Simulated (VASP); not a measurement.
Calculation: PBE GGA with D4 dispersion, VASP's PBE PAW potentials (set 64) (plane waves; VASP 6.6.1).

A VASP calculation is set up with these files.

### INCAR
```
ALGO = Normal
EDIFF = 1E-7
ENCUT = 520
GGA = PE
ISIF = 2
ISMEAR = 1
IVDW = 13
LASPH = .True.
LCHARG = .False.
LMAXMIX = 4
LREAL = .False.
LWAVE = .False.
NELM = 100
PREC = Accurate
SIGMA = 0.1
SYSTEM = Cu
```

KPOINTS:
```
Automatic mesh
0
Gamma
17 17 17
0 0 0
```

POSCAR:
```
Cu
1.8239690
  0.0000000000   0.9999997968   0.9999997968
  0.9999997968   0.0000000000   0.9999997968
  0.9999997968   0.9999997968   0.0000000000
Cu
1
Cartesian
  0.0000000000   0.0000000000   0.0000000000
```

POTCAR, in this order: Cu (PBE.64 set). Program: vasp_std.

The resulting files:

File OSZICAR:
```
       N       E                     dE             d eps       ncg     rms          rms(c)
DAV:   1     0.365576807402E+02    0.36558E+02   -0.57698E+03  3034   0.207E+03
DAV:   2    -0.419343130773E+01   -0.40751E+02   -0.38652E+02  2976   0.197E+02
DAV:   3    -0.461659182980E+01   -0.42316E+00   -0.42195E+00  3572   0.295E+01
DAV:   4    -0.461947195730E+01   -0.28801E-02   -0.28799E-02  3660   0.220E+00
DAV:   5    -0.461950436388E+01   -0.32407E-04   -0.32406E-04  3503   0.182E-01    0.763E+00
DAV:   6    -0.412093454579E+01    0.49857E+00   -0.17303E+01  3123   0.964E+01    0.406E+00
DAV:   7    -0.373729216189E+01    0.38364E+00   -0.27759E+00  3153   0.384E+01    0.579E-01
DAV:   8    -0.372674076262E+01    0.10551E-01   -0.50440E-03  3295   0.119E+00    0.286E-01
DAV:   9    -0.372528354472E+01    0.14572E-02   -0.10376E-02  3282   0.219E+00    0.280E-02
DAV:  10    -0.372528742987E+01   -0.38851E-05   -0.32347E-05  4420   0.106E-01    0.103E-02
DAV:  11    -0.372528581753E+01    0.16123E-05   -0.22734E-06  3306   0.326E-02    0.421E-04
DAV:  12    -0.372528589457E+01   -0.77036E-07   -0.20816E-08  2004   0.237E-03
   1 F= -.42719303E+01 E0= -.42720033E+01  d E =0.219284E-03
```

**OUTCAR**
```
------------------------ aborting loop because EDIFF is reached ----------------------------------------
  Edisp (eV):   -0.54664
  FORCE on cell =-STRESS in cart. coord.  units (eV):
  Direction    XX          YY          ZZ          XY          YZ          ZX
  --------------------------------------------------------------------------------------
  Total      -0.64012    -0.64012    -0.64012    -0.00000     0.00000     0.00000
  in kB     -84.50652   -84.50652   -84.50652    -0.00000     0.00000     0.00000
  external pressure =      -84.51 kB  Pullay stress =        0.00 kB
  volume of cell :       12.14
      direct lattice vectors                 reciprocal lattice vectors
     0.000000000  1.823968629  1.823968629    -0.274127522  0.274127522  0.274127522
     1.823968629  0.000000000  1.823968629     0.274127522 -0.274127522  0.274127522
     1.823968629  1.823968629  0.000000000     0.274127522  0.274127522 -0.274127522
 POSITION                                       TOTAL-FORCE (eV/Angst)
 -----------------------------------------------------------------------------------
      0.00000      0.00000      0.00000        -0.000000     -0.000000     -0.000000
 -----------------------------------------------------------------------------------
    total drift:                               -0.000000     -0.000000     -0.000000
  FREE ENERGIE OF THE ION-ELECTRON SYSTEM (eV)
  ---------------------------------------------------
  free  energy   TOTEN  =        -4.2719302512 eV

  energy  without entropy=       -4.2721495354  energy(sigma->0) =       -4.27200335
```
(Selected blocks of OUTCAR.)

### OUTCAR
```
 val. band max:        7.2367068280   @ k =  -0.4706   0.1176   0.0588

 cond. band min:       7.3426429054   @ k =  -0.3529   0.1765   0.0000


 Fermi energy:         7.3306291360

 k-point     1 :       0.0000    0.0000    0.0000
  band No.  band energies     occupation
      1      -1.8938      2.00000
      2       4.2963      2.00000
      3       4.2963      2.00000
      4       4.2963      2.00000
      5       5.0835      2.00000
      6       5.0835      2.00000
      7      29.6284      0.00000
      8      32.0617      0.00000
      9      32.0617      0.00000

 k-point     2 :       0.0588    0.0000    0.0000
  band No.  band energies     occupation
      1      -1.7701      2.00000
      2       4.2709      2.00000
      3       4.3193      2.00000
      4       4.3193      2.00000
      5       5.0745      2.00000
      6       5.0745      2.00000
      7      28.8351      0.00000
      8      30.6977      0.00000
      9      31.6618      0.00000

 k-point     3 :       0.1176    0.0000    0.0000
  band No.  band energies     occupation
      1      -1.4036      2.00000
      2       4.2026      2.00000
      3       4.3776      2.00000
      4       4.3776      2.00000
      5       5.0574      2.00000
      6       5.0574      2.00000
      7      26.1377      0.00000
      8      30.2217      0.00000
      9      30.9543      0.00000

 k-point     4 :       0.1765    0.0000    0.0000
  band No.  band energies     occupation
      1      -0.8102      2.00000
      2       4.1165      2.00000
      3       4.4370      2.00000
      4       4.4370      2.00000
      5       5.0640      2.00000
      6       5.0640      2.00000
      7      23.1164      0.00000
      8      29.9588      0.00000
      9      30.2976      0.00000

 k-point     5 :       0.2353    0.0000    0.0000
  band No.  band energies     occupation
      1      -0.0266      2.00000
      2       4.0591      2.00000
      3       4.4515      2.00000
...
```

The compound is Cu in the fcc structure. This cell is one point of a volume scan, at 1.06 of the reference volume.
